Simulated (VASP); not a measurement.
These are PBEsol GGA, VASP's PBE PAW potentials (set 64) (plane waves; VASP) values and carry that method's errors.

VASP input:

INCAR:
```
# general
SYSTEM   =  Mg2Sn
PREC     =  Accurate
ENCUT    =  400
LREAL    =  .FALSE.
LASPH    =  .TRUE.
ICHARG   =  11

# electronic loop
EDIFF    =  1E-7
NELM     =  100
ALGO     =  Normal
LMAXMIX  =  4

# smearing
ISMEAR   =  0
SIGMA    =  0.05

# functional
GGA      =  PS

# output
LWAVE    =  .FALSE.
LCHARG   =  .FALSE.
LORBIT   =  11
```

File KPOINTS:
```
k-points along high-symmetry lines
15
Line-mode
Reciprocal
  0.000000   0.000000   0.000000 ! GAMMA
  0.500000   0.000000   0.500000 ! X

  0.500000   0.000000   0.500000 ! X
  0.625000   0.250000   0.625000 ! U

  0.375000   0.375000   0.750000 ! K
  0.000000   0.000000   0.000000 ! GAMMA

  0.000000   0.000000   0.000000 ! GAMMA
  0.500000   0.500000   0.500000 ! L

  0.500000   0.500000   0.500000 ! L
  0.500000   0.250000   0.750000 ! W

  0.500000   0.250000   0.750000 ! W
  0.500000   0.000000   0.500000 ! X
```

**POSCAR**
```
Mg2Sn
1
    0.0000000000     3.3708709847     3.3708709847
    3.3708709847     0.0000000000     3.3708709847
    3.3708709847     3.3708709847     0.0000000000
Mg Sn
2 1
Direct
  0.2500000000   0.2500000000   0.2500000000
  0.7500000000   0.7500000000   0.7500000000
  0.0000000000   0.0000000000   0.0000000000
```

POTCAR, in this order: Mg Sn_d (PBE.64 set). Program: vasp_std. Read from the step before: CHGCAR.

Output

### OUTCAR
```
 ion  position               nearest neighbor table
   1  0.250  0.250  0.250-   3 2.92   3 2.92   3 2.92   3 2.92   2 3.37   2 3.37   2 3.37   2 3.37
                             2 3.37   2 3.37
   2  0.750  0.750  0.750-   3 2.92   3 2.92   3 2.92   3 2.92   1 3.37   1 3.37   1 3.37   1 3.37
                             1 3.37   1 3.37
   3  0.000  0.000  0.000-   2 2.92   2 2.92   2 2.92   1 2.92   2 2.92   1 2.92   1 2.92   1 2.92
  LATTYP: Found a face centered cubic cell.
 ALAT       =     6.7417419694
 Subroutine PRICEL returns:
 Original cell was already a primitive cell.
 Subroutine GETGRP returns: Found 48 space group operations
The static configuration has the point symmetry O_h .
The dynamic configuration has the point symmetry O_h .
 Subroutine INISYM returns: Found 48 space group operations
   k-points           NKPTS =     90   k-points in BZ     NKDIM =     90   number of bands    NBANDS=     13
   number of dos      NEDOS =    301   number of ions     NIONS =      3
   total plane-waves  NPLWV =  32768
   dimension x,y,z NGX =    32 NGY =   32 NGZ =   32
   dimension x,y,z NGXF=    64 NGYF=   64 NGZF=   64
   ions per type =               2   1
   PREC   = accura    normal or accurate (medium, high low for compatibility)
   ISTART =      0    job   : 0-new  1-cont  2-samecut
   ICHARG =     11    charge: 1-file 2-atom 10-const
   ISPIN  =      1    spin polarized calculation?
   LNONCOLLINEAR =      F non collinear calculations
   LSORBIT =      F    spin-orbit coupling
   INIWAV =      1    electr: 0-lowe 1-rand  2-diag
   ENCUT  =  400.0 eV  29.40 Ry    5.42 a.u.   7.77  7.77  7.77*2*pi/ulx,y,z
   NELM   =    100;   NELMIN=  2; NELMDL= -5     # of ELM steps
   EDIFF  = 0.1E-06   stopping-criterion for ELM
   LREAL  =      F    real-space projection
   NLSPLINE    = F    spline interpolate recip. space projectors
   LMAXMIX     =    4 max onsite mixed and CHGCAR
   VOSKOWN=      0    Vosko Wilk Nusair interpolation
   EDIFFG = 0.1E-05   stopping-criterion for IOM
   NSW    =      0    number of steps for IOM
   NBLOCK =      1;   KBLOCK =      1    inner block; outer block
   IBRION =     -1    ionic relax: 0-MD 1-quasi-New 2-CG
   NFREE  =      0    steps in history (QN), initial steepest desc. (CG)
   ISIF   =      2    stress and relaxation
   ISYM   =      2    0-nonsym 1-usesym 2-fastsym
   TEIN   =    0.0    initial temperature
   TEBEG  =    0.0;   TEEND  =   0.0 temperature during run
   SMASS  =  -3.00    Nose mass-parameter (am)
   PSTRESS=    0.0 pullay stress
   NELECT =      18.0000    total number of electrons
   EFERMI =   0.00;   METHOD = LEGACY
   ISMEAR =     0;   SIGMA  =   0.05  broadening in eV -4-tet -1-fermi 0-gaus
   IALGO  =     38    algorithm
   LDIAG  =      T    sub-space diagonalisation (order eigenvalues)
   IMIX   =      4    mixing-type and parameters
     AMIX     =   0.40;   BMIX     =  1.00
     AMIX_MAG =   1.60;   BMIX_MAG =  1.00
     AMIN     =   0.10
   GGA     = PS    functional components
   VOSKOWN =     0    Vosko Wilk Nusair interpolation
   LHFCALC =     F    Hartree Fock is set to
   LHFONE  =     F    Hartree Fock one center treatment
   AEXX    =    0.0000 exact exchange contribution
   IVDW    =     0    specifies the selected vdW correction
   LEPSILON=     F    determine dielectric tensor
   LRPA    =     F    only Hartree local field effects (RPA)
  energy-cutoff  :      400.00
  volume of cell :       76.60
      direct lattice vectors                 reciprocal lattice vectors
     0.000000000  3.370870985  3.370870985    -0.148329616  0.148329616  0.148329616
     3.370870985  0.000000000  3.370870985     0.148329616 -0.148329616  0.148329616
     3.370870985  3.370870985  0.000000000     0.148329616  0.148329616 -0.148329616
 k-point     1 :   0.0000 0.0000 0.0000  plane waves:    1411
 k-point     2 :   0.0357 0.0000 0.0357  plane waves:    1403
 k-point     3 :   0.0714 0.0000 0.0714  plane waves:    1399
 k-point     4 :   0.1071 0.0000 0.1071  plane waves:    1399
 k-point     5 :   0.1429 0.0000 0.1429  plane waves:    1399
 k-point     6 :   0.1786 0.0000 0.1786  plane waves:    1383
 k-point     7 :   0.2143 0.0000 0.2143  plane waves:    1375
...
```

OSZICAR:
```
       N       E                     dE             d eps       ncg     rms          rms(c)
DAV:   1     0.807152191343E+02    0.80715E+02   -0.75036E+03  2345   0.120E+03
DAV:   2    -0.113323110736E+01   -0.81848E+02   -0.79865E+02  2430   0.279E+02
DAV:   3    -0.690686144391E+01   -0.57736E+01   -0.56538E+01  2980   0.767E+01
DAV:   4    -0.704952367681E+01   -0.14266E+00   -0.14207E+00  2849   0.131E+01
DAV:   5    -0.705498806666E+01   -0.54644E-02   -0.54626E-02  3198   0.224E+00
DAV:   6    -0.705522052607E+01   -0.23246E-03   -0.23246E-03  3213   0.372E-01
DAV:   7    -0.705522256076E+01   -0.20347E-05   -0.20343E-05  3218   0.357E-02
DAV:   8    -0.705522259957E+01   -0.38811E-07   -0.39171E-07  2868   0.495E-03
   1 F= -.70552226E+01 E0= -.70522007E+01  d E =-.604388E-02
```

**OUTCAR**
```
 val. band max:        4.2269230538   @ k =   0.0357   0.0357   0.0357

 cond. band min:       4.2276616354   @ k =   0.0536   0.0536   0.1071



 k-point     1 :       0.0000    0.0000    0.0000
  band No.  band energies     occupation
      1     -16.6344      2.00000
      2     -16.6344      2.00000
      3     -16.6344      2.00000
      4     -16.5941      2.00000
      5     -16.5941      2.00000
      6      -4.9137      2.00000
      7       4.2453      0.60385
      8       4.2453      0.60382
      9       4.2453      0.60382
     10       5.6493      0.00000
     11       6.4195      0.00000
     12       6.4195      0.00000
     13       6.4195      0.00000

 k-point     2 :       0.0357    0.0000    0.0357
  band No.  band energies     occupation
      1     -16.6344      2.00000
      2     -16.6343      2.00000
      3     -16.6343      2.00000
      4     -16.5941      2.00000
      5     -16.5940      2.00000
      6      -4.8997      2.00000
      7       4.0860      1.99993
      8       4.1798      1.81842
      9       4.1798      1.81842
     10       5.8175      0.00000
     11       6.3394      0.00000
     12       6.5067      0.00000
     13       6.5067      0.00000

 k-point     3 :       0.0714    0.0000    0.0714
  band No.  band energies     occupation
      1     -16.6346      2.00000
      2     -16.6340      2.00000
      3     -16.6340      2.00000
      4     -16.5942      2.00000
      5     -16.5939      2.00000
      6      -4.8578      2.00000
      7       3.7346      2.00000
      8       4.0097      2.00000
      9       4.0097      2.00000
     10       6.1392      0.00000
     11       6.1869      0.00000
     12       6.7411      0.00000
     13       6.7411      0.00000

 k-point     4 :       0.1071    0.0000    0.1071
  band No.  band energies     occupation
      1     -16.6348      2.00000
      2     -16.6336      2.00000
      3     -16.6336      2.00000
      4     -16.5943      2.00000
...
```

The density is held fixed in this step, so its total energy and stress have no physical meaning. Unless said otherwise, spin-orbit coupling is left out, though it shifts the bands of the heavy elements here.

The compound is Mg2Sn in the antifluorite structure. It was relaxed first.
